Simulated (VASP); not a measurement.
These are LDA (Ceperley-Alder, Perdew-Zunger), VASP's LDA PAW potentials (set 64) (plane waves; VASP) values and carry that method's errors.

The input files of a VASP run:

INCAR:
```
NSW = 40   ! most ionic steps
EDIFF = 1E-6
ISIF = 3   ! ions, shape and volume
PREC = Accurate
LWAVE = .FALSE.
LASPH = .TRUE.   ! aspherical one-centre terms
EDIFFG = -0.02   ! ionic stop
ISMEAR = 0   ! Gaussian
SIGMA = 0.05   ! width (eV)
PSTRESS = 450   ! kbar
LCHARG = .FALSE.
LREAL = .FALSE.   ! projection in real space or not
ALGO = Normal   ! blocked Davidson
SYSTEM = Li2S
IBRION = 2   ! conjugate gradients
NELM = 100
ENCUT = 620
```

**KPOINTS**
```
Automatic mesh
0
Gamma
 8 8 8
```

**POSCAR**
```
Li2S
1.0
  0.0000000000   2.4142862797   2.4142862797
  2.4142862797   0.0000000000   2.4142862797
  2.4142862797   2.4142862797   0.0000000000
Li S
2 1
Cartesian
  1.2071431399   1.2071431399   1.2071431399
  3.6214294196   3.6214294196   3.6214294196
  0.0000000000   0.0000000000   0.0000000000
```

POTCAR, in this order: Li_sv S (LDA.64 set). Program: vasp_std.

The run wrote:

File OSZICAR:
```
       N       E                     dE             d eps       ncg     rms          rms(c)
DAV:   1     0.467547693954E+02    0.46755E+02   -0.67019E+03   580   0.141E+03
DAV:   2    -0.657067464753E+01   -0.53325E+02   -0.51007E+02   742   0.236E+02
DAV:   3    -0.117206698879E+02   -0.51500E+01   -0.51286E+01   954   0.617E+01
DAV:   4    -0.118656962274E+02   -0.14503E+00   -0.14488E+00   830   0.113E+01
DAV:   5    -0.118669150670E+02   -0.12188E-02   -0.12187E-02   844   0.102E+00    0.574E+00
DAV:   6    -0.115487375757E+02    0.31818E+00   -0.58135E-01   626   0.384E+00    0.437E+00
DAV:   7    -0.115121411523E+02    0.36596E-01   -0.22986E-01   810   0.254E+00    0.256E+00
DAV:   8    -0.115137782654E+02   -0.16371E-02   -0.30597E-02   720   0.141E+00    0.918E-01
DAV:   9    -0.115133860773E+02    0.39219E-03   -0.18341E-03   680   0.294E-01    0.161E-01
DAV:  10    -0.115133948577E+02   -0.87804E-05   -0.10923E-04   836   0.112E-01    0.173E-02
DAV:  11    -0.115133955820E+02   -0.72429E-06   -0.70465E-06   706   0.311E-02
   1 F= -.36084620E+01 E0= -.36084620E+01  d E =-.360846E+01
```

File OUTCAR:
```
------------------------ aborting loop because EDIFF is reached ----------------------------------------
  FORCE on cell =-STRESS in cart. coord.  units (eV):
  Direction    XX          YY          ZZ          XY          YZ          ZX
  --------------------------------------------------------------------------------------
  Total        7.9125882      7.9125882      7.9125882      0.0000000      0.0000000     -0.0000000
  in kB      450.4357495    450.4357495    450.4357495      0.0000000      0.0000000     -0.0000000
  external PRESSURE =       0.4357495 kB  Pullay stress =     450.0000000 kB
  volume of cell :       28.14
      direct lattice vectors                 reciprocal lattice vectors
     0.000000000  2.414286280  2.414286280    -0.207100543  0.207100543  0.207100543
     2.414286280  0.000000000  2.414286280     0.207100543 -0.207100543  0.207100543
     2.414286280  2.414286280  0.000000000     0.207100543  0.207100543 -0.207100543
 POSITION                                       TOTAL-FORCE (eV/Angst)
 -----------------------------------------------------------------------------------
      1.20714      1.20714      1.20714        -0.000000     -0.000000     -0.000000
      3.62143      3.62143      3.62143         0.000000      0.000000      0.000000
      0.00000      0.00000      0.00000         0.000000      0.000000      0.000000
 -----------------------------------------------------------------------------------
    total drift:                                0.000000      0.000000      0.000000
  FREE ENERGIE OF THE ION-ELECTRON SYSTEM (eV)
  ---------------------------------------------------
  free  energy   TOTEN  =       -11.5133955820 eV

  energy  without entropy=      -11.5133955820  energy(sigma->0) =      -11.51339558
  enthalpy is  TOTEN    =        -3.6084619878 eV   P V=        7.9049335942

 reached required accuracy - stopping structural energy minimisation
```
(Selected blocks of OUTCAR.)

The compound is Li2S in the antifluorite structure. It was relaxed first under an external pressure of 45 GPa.
